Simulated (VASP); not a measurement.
Level of theory: LDA (Ceperley-Alder, Perdew-Zunger), VASP's LDA PAW potentials (set 64) (plane waves; VASP).

Input for VASP

File QPOINTS:
```
k-points along high-symmetry lines
13
Line-mode
Cartesian
  0.000000   0.000000   0.000000 ! GAMMA
  0.000000   0.251721  -0.000000 ! X

  0.000000   0.251721  -0.000000 ! X
  0.062930   0.251721   0.062930 ! U

  0.188791   0.188791  -0.000000 ! K
  0.000000   0.000000   0.000000 ! GAMMA

  0.000000   0.000000   0.000000 ! GAMMA
  0.125861   0.125861   0.125861 ! L

  0.125861   0.125861   0.125861 ! L
  0.125861   0.251721  -0.000000 ! W

  0.125861   0.251721  -0.000000 ! W
  0.000000   0.251721  -0.000000 ! X
```

**INCAR**
```
# general
SYSTEM            =  Pt
PREC              =  Accurate
ENCUT             =  400
LREAL             =  .False.
LASPH             =  .True.   # aspherical one-centre terms

# electronic loop
EDIFF             =  1E-7   # SCF stop (eV)
NELM              =  100   # most electronic steps
ALGO              =  Normal   # blocked Davidson
LMAXMIX           =  6

# smearing
ISMEAR            =  1   # Methfessel-Paxton
SIGMA             =  0.1   # width (eV)

# ions
IBRION            =  6   # finite differences
NSW               =  1
ISIF              =  2   # forces and stress, cell fixed
POTIM             =  0.015   # step
NFREE             =  2

# output
LWAVE             =  .False.
LCHARG            =  .False.

# other
LPHON_DISPERSION  =  .True.
```

KPOINTS:
```
Automatic mesh
0
Gamma
3 3 3
0 0 0
```

POSCAR:
```
Pt
1.0
  0.0000000000   7.9452997100   7.9452997100
  7.9452997100   0.0000000000   7.9452997100
  7.9452997100   7.9452997100   0.0000000000
Pt
64
Cart
  0.0000000000   0.0000000000   0.0000000000
  1.9863249275   1.9863249275   0.0000000000
  3.9726498550   3.9726498550   0.0000000000
  5.9589747825   5.9589747825   0.0000000000
  1.9863249275   0.0000000000   1.9863249275
  3.9726498550   1.9863249275   1.9863249275
  5.9589747825   3.9726498550   1.9863249275
  7.9452997100   5.9589747825   1.9863249275
  3.9726498550   0.0000000000   3.9726498550
  5.9589747825   1.9863249275   3.9726498550
  7.9452997100   3.9726498550   3.9726498550
  9.9316246375   5.9589747825   3.9726498550
  5.9589747825   0.0000000000   5.9589747825
  7.9452997100   1.9863249275   5.9589747825
  9.9316246375   3.9726498550   5.9589747825
 11.9179495650   5.9589747825   5.9589747825
  0.0000000000   1.9863249275   1.9863249275
  1.9863249275   3.9726498550   1.9863249275
  3.9726498550   5.9589747825   1.9863249275
  5.9589747825   7.9452997100   1.9863249275
  1.9863249275   1.9863249275   3.9726498550
  3.9726498550   3.9726498550   3.9726498550
  5.9589747825   5.9589747825   3.9726498550
  7.9452997100   7.9452997100   3.9726498550
  3.9726498550   1.9863249275   5.9589747825
  5.9589747825   3.9726498550   5.9589747825
  7.9452997100   5.9589747825   5.9589747825
  9.9316246375   7.9452997100   5.9589747825
  5.9589747825   1.9863249275   7.9452997100
  7.9452997100   3.9726498550   7.9452997100
  9.9316246375   5.9589747825   7.9452997100
 11.9179495650   7.9452997100   7.9452997100
  0.0000000000   3.9726498550   3.9726498550
  1.9863249275   5.9589747825   3.9726498550
  3.9726498550   7.9452997100   3.9726498550
  5.9589747825   9.9316246375   3.9726498550
  1.9863249275   3.9726498550   5.9589747825
  3.9726498550   5.9589747825   5.9589747825
  5.9589747825   7.9452997100   5.9589747825
  7.9452997100   9.9316246375   5.9589747825
  3.9726498550   3.9726498550   7.9452997100
  5.9589747825   5.9589747825   7.9452997100
  7.9452997100   7.9452997100   7.9452997100
  9.9316246375   9.9316246375   7.9452997100
  5.9589747825   3.9726498550   9.9316246375
  7.9452997100   5.9589747825   9.9316246375
  9.9316246375   7.9452997100   9.9316246375
 11.9179495650   9.9316246375   9.9316246375
  0.0000000000   5.9589747825   5.9589747825
  1.9863249275   7.9452997100   5.9589747825
  3.9726498550   9.9316246375   5.9589747825
  5.9589747825  11.9179495650   5.9589747825
  1.9863249275   5.9589747825   7.9452997100
  3.9726498550   7.9452997100   7.9452997100
  5.9589747825   9.9316246375   7.9452997100
  7.9452997100  11.9179495650   7.9452997100
  3.9726498550   5.9589747825   9.9316246375
  5.9589747825   7.9452997100   9.9316246375
  7.9452997100   9.9316246375   9.9316246375
  9.9316246375  11.9179495650   9.9316246375
  5.9589747825   5.9589747825  11.9179495650
  7.9452997100   7.9452997100  11.9179495650
  9.9316246375   9.9316246375  11.9179495650
 11.9179495650  11.9179495650  11.9179495650
```

POTCAR, in this order: Pt (LDA.64 set). Program: vasp_std.

Problem. What will the output report for the number of irreducible k-points (NKPTS), largest plane-wave count, number of space-group operations, FFT grid (NGX, NGY, NGZ)?

Solution. 
- number of irreducible k-points (NKPTS) = 4
- largest plane-wave count = 18246
- number of space-group operations = 48
- FFT grid (NGX, NGY, NGZ) = 80 × 80 × 80

The cell is a supercell, built from Pt (fcc).
